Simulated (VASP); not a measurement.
All values below come from PBE GGA, VASP's PBE PAW potentials (set 64) (plane waves; VASP 6.6.1).

The input files of a VASP run:

File KPOINTS:
```
Automatic mesh
0
G
 8 8 8
```

### INCAR
```
! general
SYSTEM  = RuSe
PREC    = Accurate
ENCUT   = 400
LREAL   = .False.
LASPH   = .True.
NELECT  = 19.5

! electronic loop
EDIFF   = 1E-6
NELM    = 100
ALGO    = Normal
LMAXMIX = 4

! smearing
ISMEAR  = 0
SIGMA   = 0.05

! functional
GGA     = PE

! ions
ISIF    = 2

! output
LWAVE   = .False.
LCHARG  = .False.
```

### POSCAR
```
RuSe
2.9937560
  1.0000000000   0.0000000000   0.0000000000
  0.0000000000   1.0000000000   0.0000000000
  0.0000000000   0.0000000000   1.0000000000
Ru Se
1 1
Cart
  0.0000000000   0.0000000000   0.0000000000
  0.5000000000   0.5000000000   0.5000000000
```

POTCAR, in this order: Ru_pv Se (PBE.64 set). Program: vasp_std.

The cell is charged (+0.5 e), with a uniform compensating background. Its total energy and pressure therefore depend on the code's zero of the average potential: they are not properties of neutral RuSe and can't be compared directly with those of the neutral cell.

### Question
Predict the energy per atom (σ→0), pressure, band gap (on the k-mesh).

### Answer

The energy per atom (σ→0) is -9.032 eV/atom, the band gap (on the k-mesh) comes out as none (metal, semimetal or under 0.01 eV) and the pressure is -23.61 GPa.

OSZICAR:
```
...
DAV:   7    -0.180772101053E+02    0.12095E+00   -0.48828E-01   992   0.768E+00    0.466E+00
DAV:   8    -0.180653101760E+02    0.11900E-01   -0.61338E-02  1070   0.232E+00    0.600E-01
DAV:   9    -0.180647801467E+02    0.53003E-03   -0.14173E-03  1106   0.344E-01    0.217E-01
DAV:  10    -0.180647228749E+02    0.57272E-04   -0.59501E-04  1124   0.224E-01    0.184E-02
DAV:  11    -0.180647236379E+02   -0.76298E-06   -0.16126E-05  1252   0.448E-02    0.131E-02
DAV:  12    -0.180647221313E+02    0.15066E-05   -0.23030E-06   946   0.161E-02    0.275E-03
DAV:  13    -0.180647220688E+02    0.62515E-07   -0.10446E-07   526   0.279E-03
   1 F= -.18064722E+02 E0= -.18063206E+02  d E =-.303220E-02
```

The structure was generated: RuSe was put into the CsCl type (Pm-3m), which need not be its known phase. The cell was not relaxed at this level. The run is one of a series of settings (NELECT = 19.5 against the base run), some of them coarse on purpose.
